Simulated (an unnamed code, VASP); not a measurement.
## Rb (linear Rb chain) in two plane-wave programs

One calculation is typed for both programs; each brings its own data sets. How far apart do they land? The structure shown is the end of the unnamed-code relaxation below.

Method: plane waves, with VASP 6.6.1 beside it; LDA, PBE and PBEsol, in the unnamed code.

## 1. Starting point

The cell holds 1 atom: 1 Rb. Cell: a = 12.000 Å, b = 12.000 Å, c = 4.290 Å, α = 90.0°, β = 90.0°, γ = 90.0°. Vacuum lies along a and b. The structure's axis is c.

## 2. The unnamed code: relaxation, LDA

The unnamed code runs on its default PAW (the set named soft_2) files.

This run makes the geometry at which the two programs are then compared.

input.yaml

```yaml
crystal:
  lattice:
    - [12.0, 0.0, 0.0]
    - [0.0, 12.0, 0.0]
    - [0.0, 0.0, 4.092]
  atoms:
    - { symbol: Rb, position: [0.5, 0.5, 0.0], spin: 0.5 }
magnetization:
  spin_polarized: true
kpoints:
  mp_grid: { grid: [1, 1, 20] }
scf:
  occupations: { method: fermi_dirac, width: 0.05 }
hamiltonian:
  xc: lda
relax:
  cell: { fix: [a, b, alpha, beta, gamma] }
  max_steps: 60
```

Started as:

```bash
$ dft run input.yaml --threads 8 --pin off --max-ram 16384MiB --backend cpu --events-out ev --progress --plain --runs-dir out
```

Numbers of over 12 decimals in the logs are rounded to 6 here.

The log of the run:

```text
Engine: dft, aarch64-unknown-linux-gnu
Pseudopotentials: kind: paw
Pseudopotential: Rb, paw, valence charge 9, recommended cutoff 420 eV (normal), Rb.paw
Functional definition: SPW92
  exchange = slater_x
  correlation = pw_c
Crystal: 1 atoms, lattice volume = 589.248 Å³
Basis set: ecut = 420 eV, 11477 PW (Γ)
Bands: 9, of which v1, the nominal top of the filled ones, is band 5 counted from 1 (4 counted from 0)
Symmetry: 16 space group operations
Space group: P4/mmm (ITA 123), of the structure as read, at distance tolerance 8.4e-5 Å
Magnetic group: BNS 123.339 (UNI 999), of the structure as read, at distance tolerance 8.4e-5 Å
k-points: 11 of 20
Non-local potential: Rb, projectors of the file, l = 0: 3, l = 1: 2, l = 2: 2
PAW form: soft (Blöchl's): semilocal exchange-correlation on the pseudo side does not see the compensation charge
PAW frozen core: Rb, regenerated for the run's functional, and the local potential with it (the file was generated under x = pbe(κ = 0.804, μ = 0.219515), c = pbe(β = 0.066725))
PAW one-centre angular grid: Rb, 110 points (default); XC on 64 Gauss nodes
Initial density: superposition of atomic densities (neutral atoms: chi_scale 0, normalization atom)
Starting moments: Σ|m| = 0.5 μB on 1 of 1 site
Initial wavefunctions: pseudopotential atomic-orbital guess
Functional: x = slater, c = lda
iter 1 solved again at ethr=4.62e-4 eV; its pass at ethr=3.10e-3 eV (dr2=4.16e-2 eV) is discarded
SCF iter   1: F=—  HF=-3170.232934 eV  |F-HF|=—  |Δ(HF+E_count)|=         —  Δρ=3.69e-3 (↑3.69e-3 ↓3.22e-3)  dr2=5.03e-2  dr2_m=6.04e-2  M=0.037 μB ∫|m|=0.040 μB  β_m=0.30  ethr=4.62e-4  ⟨swp⟩=1.0  Hψ=2138  notcnv=0
eigensolver tolerance schedule calibrated: the retry pair's looser diagonalisation under-reported the residual by θ = 0.17 (0.21/decade); ethr = c·dr2/N_el runs at the constant in force after the calibration composes with the one it found (an armed cap, an earlier calibration), c = 2.3e-2
preconditioner: auto → LDOS  [metal: Δε(μ)=0.076 eV  Ē_g=2.416 eV  σ=0.050 eV  W_gap=0.36  n_scr=20 (ndim 8)  ℏωp=1.5 eV  f_vac=0.660  D(μ)=0.90/eV (n_scr^D=4)]
spin=Collinear: LDOS preconditioning applied to the charge; magnetization (m = ρ↑ − ρ↓) channel mixes plain (no charge-response kernel on spin).
SCF iter   2: F=—  HF=-3170.250853 eV  |F-HF|=—  |Δ(HF+E_count)|=   1.79e-2  Δρ=2.60e-3 (↑2.60e-3 ↓2.32e-3)  dr2=3.12e-2  dr2_m=3.04e-2  M=0.029 μB ∫|m|=0.032 μB  β_m=0.30  ethr=1.27e-4  ⟨swp⟩=3.1  Hψ=315  notcnv=0
SCF iter   3: F=—  HF=-3170.258551 eV  |F-HF|=—  |Δ(HF+E_count)|=   7.70e-3  Δρ=1.85e-3 (↑1.54e-3 ↓1.85e-3)  dr2=2.12e-3  dr2_m=1.53e-2  M=0.022 μB ∫|m|=0.024 μB  β_m=0.30  ethr=7.89e-5  ⟨swp⟩=3.4  Hψ=442  notcnv=0
SCF iter   4: F=—  HF=-3170.263017 eV  |F-HF|=—  |Δ(HF+E_count)|=   4.47e-3  Δρ=1.28e-3 (↑1.13e-3 ↓1.28e-3)  dr2=7.60e-4  dr2_m=7.74e-3  M=0.018 μB ∫|m|=0.019 μB  β_m=0.30  ethr=5.35e-6  ⟨swp⟩=2.0  Hψ=295  notcnv=0
SCF iter   5: F=—  HF=-3170.265312 eV  |F-HF|=—  |Δ(HF+E_count)|=   2.29e-3  Δρ=8.65e-4 (↑8.65e-4 ↓8.40e-4)  dr2=4.53e-5  dr2_m=3.91e-3  M=0.014 μB ∫|m|=0.015 μB  β_m=0.30  ethr=1.92e-6  ⟨swp⟩=2.1  Hψ=322  notcnv=0
SCF iter   6: F=—  HF=-3170.266582 eV  |F-HF|=—  |Δ(HF+E_count)|=   1.27e-3  Δρ=6.07e-4 (↑6.05e-4 ↓6.07e-4)  dr2=2.16e-6  dr2_m=1.98e-3  M=0.011 μB ∫|m|=0.011 μB  β_m=0.30  ethr=1.15e-7  ⟨swp⟩=2.0  Hψ=298  notcnv=0
SCF iter   7: F=—  HF=-3170.267186 eV  |F-HF|=—  |Δ(HF+E_count)|=   6.04e-4  Δρ=4.31e-4 (↑4.31e-4 ↓4.31e-4)  dr2=6.19e-7  dr2_m=1.00e-3  M=0.009 μB ∫|m|=0.009 μB  β_m=0.30  ethr=5.48e-9  ⟨swp⟩=3.2  Hψ=408  notcnv=0
Mixer restart at iter 7: flushing history
spin-set hold released at iteration 7 (site moments contracting): the magnetisation degrees of freedom join the quasi-Newton model from the next iteration; the mixer history was flushed
SCF iter   8: F=—  HF=-3170.267494 eV  |F-HF|=—  |Δ(HF+E_count)|=   3.08e-4  Δρ=3.07e-4 (↑3.07e-4 ↓3.07e-4)  dr2=3.46e-7  dr2_m=5.10e-4  M=0.007 μB ∫|m|=0.007 μB  β_m=0.65  ethr=1.57e-9  ⟨swp⟩=3.4  Hψ=401  notcnv=0
SCF iter   9: F=—  HF=-3170.267821 eV  |F-HF|=—  |Δ(HF+E_count)|=   3.27e-4  Δρ=6.44e-6 (↑6.44e-6 ↓6.23e-6)  dr2=8.59e-9  dr2_m=2.16e-7  M=0.001 μB ∫|m|=0.001 μB  β_m=0.82  ethr=2.53e-10  ⟨swp⟩=3.0  Hψ=864  notcnv=0
SCF iter  10: F=—  HF=-3170.267823 eV  |F-HF|=—  |Δ(HF+E_count)|=   1.85e-6  Δρ=2.79e-6 (↑2.79e-6 ↓2.74e-6)  dr2=1.49e-9  dr2_m=4.13e-8  M=0.001 μB ∫|m|=0.001 μB  β_m=0.91  ethr=2.17e-11  ⟨swp⟩=4.5  Hψ=585  notcnv=0
SCF iter  11: F=—  HF=-3170.267823 eV  |F-HF|=—  |Δ(HF+E_count)|=   4.86e-7  Δρ=3.30e-7 (↑3.16e-7 ↓3.30e-7)  dr2=3.30e-11  dr2_m=5.59e-10  M=0.000 μB ∫|m|=0.000 μB  β_m=0.96  ethr=3.78e-12  ⟨swp⟩=4.0  Hψ=564  notcnv=0
SCF iter  12: F=-3170.267823 eV  HF=-3170.267823 eV  |F-HF|=2.27e-12  |Δ(HF+E_count)|=   4.16e-9  Δρ=2.38e-8 (↑2.38e-8 ↓1.84e-8)  dr2=8.56e-12  dr2_m=3.43e-13  M=0.000 μB ∫|m|=0.000 μB  ethr=1.00e-12  ⟨swp⟩=3.0  Hψ=436  notcnv=0
[...]
SCF iter   7: F=-3170.275635 eV  HF=-3170.275635 eV  |F-HF|=9.09e-12  |Δ(HF+E_count)|=  4.95e-10  Δρ=1.27e-8 (↑1.27e-8 ↓1.11e-8)  dr2=4.53e-12  dr2_m=2.13e-13  M=0.000 μB ∫|m|=0.000 μB  ethr=2.53e-12  ⟨swp⟩=1.2  Hψ=531  notcnv=0
the starting moments were not kept: the SCF closed with an absolute magnetisation of 1.1e-6 μB, where they sum to 0.5 μB in size (1 site). That is at most 0.1 of that sum. Measured as dr2_m measures the in/out step, that magnetisation stands 5.5e-14 eV from none, at or under the dr2_threshold of 1.9e-8 eV: it is no larger than a step whose dr2_m would equal this threshold.
SCF 3 converged in 7 iterations: F = -3170.275635 eV  dr2 = 4.53e-12
relax step   3: F+E_penalty+E_count = -3170.27563532 eV  Δ(F+E_penalty+E_count) = -6.942e-3 eV  max|allowed force component| = 0.000e0 eV/Å  Δτ_max = 0.0000 Å  P = -0.004 GPa  Ω = 614.278 Å³  energy of the carried Pulay correction = -2.073e-5 eV  fix = [a, b, alpha, beta, gamma]  reactions: a -0.011, b -0.011 GPa  (7 SCF iters, dr2 threshold 1.90e-8 eV, accepted)
[...]
relax step   4: F+E_penalty+E_count = -3170.27576767 eV  Δ(F+E_penalty+E_count) = -1.323e-4 eV  max|allowed force component| = 0.000e0 eV/Å  Δτ_max = 0.0000 Å  P = -0.007 GPa  Ω = 617.706 Å³  energy of the carried Pulay correction = -2.350e-5 eV  fix = [a, b, alpha, beta, gamma]  reactions: a -0.011, b -0.011 GPa  (7 SCF iters, accepted)
[...]
relax step   5: F+E_penalty+E_count = -3170.27579709 eV  Δ(F+E_penalty+E_count) = -2.942e-5 eV  max|allowed force component| = 0.000e0 eV/Å  Δτ_max = 0.0000 Å  P = -0.007 GPa  Ω = 617.706 Å³  fix = [a, b, alpha, beta, gamma]  reactions: a -0.011, b -0.011 GPa  stress off target by 1.65e-3 GPa on what of the cell is left free  SCF on the basis re-selected at this cell (its energy is not comparable with the rows above)  (7 SCF iters)
basis re-selected at this cell: Δ(F+E_penalty+E_count) = -2.942e-5 eV, ΔP = +0.000 GPa vs the last step (what re-selecting the basis moved, of the pressure what is left beyond the Pulay correction that the steps carried, after the strain that the cell walked since its last selection, with what the two solves' SCF thresholds leave and, on support functions, any second-order correction that the steps lacked; it is no measure of the basis error at this ecutwfc). This SCF's stress stands 1.65e-3 GPa from its target on what of the cell is left free (relax.cell.stress_tol is 5.00e-2 GPa) and its largest allowed force component is 0.00e0 eV/Å (relax.f_tol is 1.00e-2 eV/Å): [rest of the remark cut]
SCF converged after 7 iterations
Magnetization: 0.0000 μB (4.5000 up, 4.5000 down)
Absolute magnetization: 0.0000 μB (∫|ρ↑−ρ↓|, with the PAW one-centre terms)
Spin contamination: 0.0000 ħ² per cell (⟨S²⟩ above its minimum at these occupations)
Per-site moments (μB) at R_I (Å): [(5.458430666089329e-10, 1.769470)]
Free energy (F): -3170.275797 eV
Harris-Foulkes:  -3170.275797 eV  (|F-HF|=3.18e-12)
Internal energy: -3170.268130 eV  (E = F + TS)
E sigma→0 (E₀):  -3170.271963 eV
Entropy (-TS):   -0.007668 eV (-7.668 meV/atom)
Fermi energy:    -1.803945 eV
--- Per-component energies (eV) ---
  E_band       = -155.114255
  E_kinetic    = 190.350408
  E_local      = -1210.665722  (includes V_loc(G=0)·N_el)
  E_nonlocal   = 178.229667
  E_hartree    = 430.152270
  E_xc         = -126.769352
  E_vxc        = -133.394213  (∫ρ·V_xc dr)
  E_paw        = -2523.684523  (= ΣΔE_a)
  E_vpaw       = -39.938922  (= ΣTr[D̂ρ^β])
  E_aug_tail   = -0.000002  (compensation charges beyond the density's cutoff)
  E_ewald      = -108.152134
  E_core_change = 0.271259  (= ΣΔE_core)
  E_smearing   = -0.007668  (= −TS)
  E_closure    = 0.000000  (closes the sum)
  Σ components = -3170.275797   (vs F -3170.275797, Δ=0.00e0)
--- Forces (eV/Å), atoms counted from 1 ---
  atom   1  Rb    -0.00000000     0.00000000     0.00000000
  max |Σ_I F_I| component: 8.87e-31 eV/Å
--- Stress (GPa, compression-positive) ---
       -0.011394       0.000000       0.000000
        0.000000      -0.011394       0.000000
        0.000000       0.000000       0.001648
  P = ⅓ Tr σ = -0.0070 GPa (-0.070 kbar)
--- Relaxed structure (4 steps of the walk, 4 accepted, 1 SCFs on fresh bases) ---
  F+E_penalty+E_count = -3170.27579709 eV   max|allowed force component| = 0.000e0 eV/Å   (the final SCF, on the basis selected at the relaxed cell)
  cell:  # Å, volume = 617.7057 Å³
    - [12.0, 0.0, 0.0]
    - [0.0, 12.0, 0.0]
    - [0.0, 0.0, 4.289623]
  atoms:
    - { symbol: Rb, position: [0.5, 0.5, 0.0] }
```

Run time: 5.3 s. Hardware: 8 threads of Arm Neoverse V2, shared host; peak memory 0.75 GiB.

## 3. VASP: single point, LDA

The same cell, functional (in two slightly different forms), mesh and smearing now go to VASP, with its own data sets.

Lines of VASP's logs that name or quote its potential files are left out.

INCAR

```
SYSTEM = Rb
PREC = Accurate
ENCUT = 500
EDIFF = 1E-06
NELM = 200
ISMEAR = -1
SIGMA = 0.05
LREAL = .FALSE.
ALGO = Normal
GGA = CA
NBANDS = 11
ISPIN = 2
MAGMOM = 0
LORBIT = 11
LWAVE = .FALSE.
LCHARG = .FALSE.
ISIF = 2
LASPH = .TRUE.
GGA_COMPAT = .FALSE.
KPAR = 2
```

POSCAR

```
Rb
1.0
   12.0000000000      0.0000000000      0.0000000000
    0.0000000000     12.0000000000      0.0000000000
    0.0000000000      0.0000000000      4.2896231172
Rb
1
Direct
    0.5000000000      0.5000000000      0.0000000000
```

KPOINTS

```
Automatic mesh
0
Gamma
1 1 20
0 0 0
```

Potentials, in the order of the species: Rb_sv (LDA family, release 64).

Started as:

```bash
$ mpirun -np 2 vasp_std
```

The log of the run:

```text
[banner, memory and clock lines left out]
running    2 mpi-ranks, on    1 nodes
 distrk:  each k-point on    1 cores,    2 groups
 distr:  one band on    1 cores,    1 groups

 POSCAR found type information on POSCAR Rb
 POSCAR found :  1 types and       1 ions
 LDA part: xc-table for (Slater(with rela. corr.)+CA(PZ))
 , standard interpolation
 POSCAR, INCAR and KPOINTS ok, starting setup
 FFT: planning ... GRIDC
 FFT: planning ... GRID_SOFT
 FFT: planning ... GRID
 WAVECAR not read
 entering main loop
       N       E                     dE             d eps       ncg     rms          rms(c)
DAV:   1     0.417854548806E+02    0.41785E+02   -0.26480E+03   644   0.410E+02
DAV:   2     0.506787304268E+01   -0.36718E+02   -0.36211E+02   557   0.901E+01
DAV:   3    -0.248298384723E+00   -0.53162E+01   -0.53039E+01   818   0.325E+01
DAV:   4    -0.579607419880E+00   -0.33131E+00   -0.33009E+00   721   0.653E+00
DAV:   5    -0.583608739697E+00   -0.40013E-02   -0.40000E-02   709   0.681E-01    0.609E-01
DAV:   6    -0.581142254135E+00    0.24665E-02   -0.28067E-03   638   0.243E-01    0.385E-01
DAV:   7    -0.577505363576E+00    0.36369E-02   -0.95793E-03   606   0.388E-01    0.685E-02
DAV:   8    -0.577326891297E+00    0.17847E-03   -0.52657E-04   662   0.845E-02    0.440E-02
DAV:   9    -0.577237630390E+00    0.89261E-04   -0.13016E-04   692   0.408E-02    0.255E-02
DAV:  10    -0.577242937079E+00   -0.53067E-05   -0.75012E-05   636   0.217E-02    0.211E-02
DAV:  11    -0.577358342436E+00   -0.11541E-03   -0.61623E-05   608   0.227E-02    0.102E-02
DAV:  12    -0.577495635352E+00   -0.13729E-03   -0.18806E-05   517   0.115E-02    0.738E-03
DAV:  13    -0.577650026759E+00   -0.15439E-03   -0.40397E-05   547   0.133E-02    0.402E-03
DAV:  14    -0.577686287901E+00   -0.36261E-04   -0.52049E-06   647   0.498E-03    0.249E-03
DAV:  15    -0.577722849606E+00   -0.36562E-04   -0.44159E-06   579   0.471E-03    0.146E-03
DAV:  16    -0.577738176265E+00   -0.15327E-04   -0.13177E-06   654   0.191E-03    0.102E-03
DAV:  17    -0.577750895102E+00   -0.12719E-04   -0.17832E-06   568   0.164E-03    0.724E-04
DAV:  18    -0.577757024660E+00   -0.61296E-05   -0.19573E-06   595   0.142E-03    0.307E-04
DAV:  19    -0.577757521162E+00   -0.49650E-06   -0.10969E-07   617   0.423E-04
   1 F= -.57775752E+00 E0= -.57392380E+00  d E =-.766745E-02  mag=    -0.0000
```

From OUTCAR (step 3):

```text
ion  position               nearest neighbor table
   1  0.500  0.500  0.000-

  LATTYP: Found a simple tetragonal cell.
 ALAT       =    12.0000000000
 C/A-ratio  =     0.3574685931

 Subroutine GETGRP returns: Found 16 space group operations
 (whereof 16 operations were pure point group operations)

The static configuration has the point symmetry D_4h.

 Found     11 irreducible k-points:

   k-points           NKPTS =     11   k-points in BZ     NKDIM =     11   number of bands    NBANDS=     11

   dimension x,y,z NGX =    90 NGY =   90 NGZ =   32
   dimension x,y,z NGXF=   180 NGYF=  180 NGZF=   64

   ENCUT  =  500.0 eV  36.75 Ry    6.06 a.u.  21.88 21.88  7.82*2*pi/ulx,y,z

   NELECT =       9.0000    total number of electrons

 k-points in reciprocal lattice and weights: Automatic mesh
   0.00000000  0.00000000  0.00000000       0.050
   0.00000000  0.00000000  0.05000000       0.100
   0.00000000  0.00000000  0.10000000       0.100
   0.00000000  0.00000000  0.15000000       0.100
   0.00000000  0.00000000  0.20000000       0.100
   0.00000000  0.00000000  0.25000000       0.100
   0.00000000  0.00000000  0.30000000       0.100
   0.00000000  0.00000000  0.35000000       0.100
   0.00000000  0.00000000  0.40000000       0.100
   0.00000000  0.00000000  0.45000000       0.100
   0.00000000  0.00000000  0.50000000       0.050

 average (electrostatic) potential at core
       1 -42.5632

 E-fermi :  -2.0887

 spin component 1
 k-point     1 :       0.0000    0.0000    0.0000
  band No.  band energies     occupation
      1     -31.2727      1.00000
      2     -15.4302      1.00000
      3     -15.4302      1.00000
      4     -15.2744      1.00000
      5      -2.7880      1.00000
      6      -0.8079      0.00000
      7      -0.8079      0.00000
      8      -0.3713      0.00000
      9      -0.1659      0.00000
     10       0.1346      0.00000
    ...

 k-point     2 :       0.0000    0.0000    0.0500
  band No.  band energies     occupation
      1     -31.2724      1.00000
      2     -15.4296      1.00000
      3     -15.4296      1.00000
      4     -15.2803      1.00000
      5      -2.7580      1.00000
      6      -0.7948      0.00000
      7      -0.7948      0.00000
      8      -0.3451      0.00000
      9      -0.1464      0.00000
     10       0.1532      0.00000
    ...

 k-point     3 :       0.0000    0.0000    0.1000
  band No.  band energies     occupation
      1     -31.2716      1.00000
      2     -15.4277      1.00000
      3     -15.4277      1.00000
      4     -15.2975      1.00000
      5      -2.6692      0.99999
      6      -0.7559      0.00000
      7      -0.7559      0.00000
      8      -0.2672      0.00000
      9      -0.0880      0.00000
     10       0.2088      0.00000
    ...

 k-point     4 :       0.0000    0.0000    0.1500
  band No.  band energies     occupation
      1     -31.2703      1.00000
      2     -15.4248      1.00000
      3     -15.4248      1.00000
      4     -15.3241      1.00000
      5      -2.5247      0.99984
      6      -0.6932      0.00000
      7      -0.6932      0.00000
      8      -0.1394      0.00000
      9       0.0088      0.00000
     10       0.3007      0.00000
    ...

 k-point     5 :       0.0000    0.0000    0.2000
  band No.  band energies     occupation
      1     -31.2687      1.00000
      2     -15.4211      1.00000
      3     -15.4211      1.00000
      4     -15.3573      1.00000
      5      -2.3296      0.99198
      6      -0.6101      0.00000
      7      -0.6101      0.00000
      8       0.0344      0.00000
      9       0.1437      0.00000
     10       0.4280      0.00000
    ...

 k-point     6 :       0.0000    0.0000    0.2500
  band No.  band energies     occupation
      1     -31.2669      1.00000
      2     -15.4171      1.00000
      3     -15.4171      1.00000
      4     -15.3936      1.00000
      5      -2.0896      0.50435
      6      -0.5121      0.00000
      7      -0.5121      0.00000
      8       0.2466      0.00000
      9       0.3153      0.00000
     10       0.5885      0.00000
    ...

  Total       -0.0468257     -0.0468257      0.0059730      0.0000000     -0.0000000     -0.0000000
  in kB       -0.1214543     -0.1214543      0.0154924      0.0000000     -0.0000000     -0.0000000
  external PRESSURE =      -0.0758054 kB  Pullay stress =       0.0000000 kB

  energy-cutoff  :      500.00
  volume of cell :      617.71
      direct lattice vectors                 reciprocal lattice vectors
    12.000000000  0.000000000  0.000000000     0.083333333  0.000000000  0.000000000
     0.000000000 12.000000000  0.000000000     0.000000000  0.083333333  0.000000000
     0.000000000  0.000000000  4.289623117     0.000000000  0.000000000  0.233120713

 POSITION                                       TOTAL-FORCE (eV/Angst)
 -----------------------------------------------------------------------------------
      6.00000      6.00000      0.00000         0.000000      0.000000      0.000000
 -----------------------------------------------------------------------------------
    total drift:                                0.000000     -0.000000     -0.000000

  FREE ENERGIE OF THE ION-ELECTRON SYSTEM (eV)
  ---------------------------------------------------
  free  energy   TOTEN  =        -0.5777575212 eV

  energy  without entropy=       -0.5700900755  energy(sigma->0) =       -0.57392380

 total charge
# of ion       s       p       d       tot
------------------------------------------
    1        1.979   5.291   0.003   7.274

 magnetization (x)
# of ion       s       p       d       tot
------------------------------------------
    1       -0.000  -0.000   0.000  -0.000

[... 2 further parts left out ...]
```

This run allows spin, but its moments start at zero, where symmetry between the spins tends to hold them. Its electron count is odd, so without a moment it is a metal by construction.

## 4. Differences

Known differences besides the potentials themselves: the two LDA forms differ slightly; the cutoff is 420 eV in the unnamed code and 500 eV in VASP; VASP's log shows a relativistic correction to its local exchange, the unnamed code's none; the unnamed code's pressure holds a Pulay correction, VASP's none. Total energies have different zeros and are not compared.

The two programs side by side:

```
      quantity  unnamed  VASP  difference
pressure (GPa)   -0.01  -0.01        0.00
```

## 5. The unnamed code: relaxation, PBE

This run makes the geometry at which the two programs are then compared. The cell compared in this pair holds 639.91 Å³, against 617.71 Å³ for the pair before.

The structure compared here is the end of the unnamed-code relaxation.

input.yaml: that of step 2 with these lines changed.

```diff
@@ -14,3 +14,4 @@
 hamiltonian:
-  xc: lda
+  xc: pbe
+  pseudopotentials: { kind: nc, accuracy: standard }
 relax:
```

Started as:

```bash
$ dft run input.yaml --threads 8 --pin off --max-ram 16384MiB --backend cpu --events-out ev --progress --plain --runs-dir out
```

The log of the run:

```text
[...]
Crystal: 1 atoms, lattice volume = 589.248 Å³
Basis set: ecut = 630 eV, 21229 PW (Γ), exchange–correlation on 200×200×72 points (8 copies of the dense FFT grid, shifted against one another)
Bands: 9, of which v1, the nominal top of the filled ones, is band 5 counted from 1 (4 counted from 0)
Symmetry: 16 space group operations
[...]
-0.012319       0.000000       0.000000
        0.000000      -0.012319       0.000000
        0.000000       0.000000       0.028148
  P = ⅓ Tr σ = 0.0012 GPa (0.012 kbar)
--- Relaxed structure (4 steps of the walk, 4 accepted, 1 SCFs on fresh bases) ---
[...]
cell:  # Å, volume = 639.9058 Å³
    - [12.0, 0.0, 0.0]
    - [0.0, 12.0, 0.0]
    - [0.0, 0.0, 4.443790]
  atoms:
    - { symbol: Rb, position: [0.5, 0.5, 0.0] }
[key lines of the parts left out:]
SCF converged after 6 iterations
Magnetization: 0.0000 μB (4.5000 up, 4.5000 down)
Free energy (F): -734.397528 eV
Fermi energy:    -1.675458 eV
```

Elapsed: 10 s, on 8 threads of Arm Neoverse V2, shared host; peak memory 1.3 GiB.

(Part 1 of 2 ends here.)

[Lines on the potential files, build, host, timing and source positions are cut from VASP's logs without a mark.]

[Logs are printed without paths, hosts, clocks, repeated set-up lines and the standing remarks that a program may print on its own settings, such as how far it seeks lower states.]

[Hosts, paths, dates, database ids (printed as entryN), source tags and the programs' standing remarks are cut or masked in the printed files.]

[VASP runs that did not converge can be left out without a line of their own.]
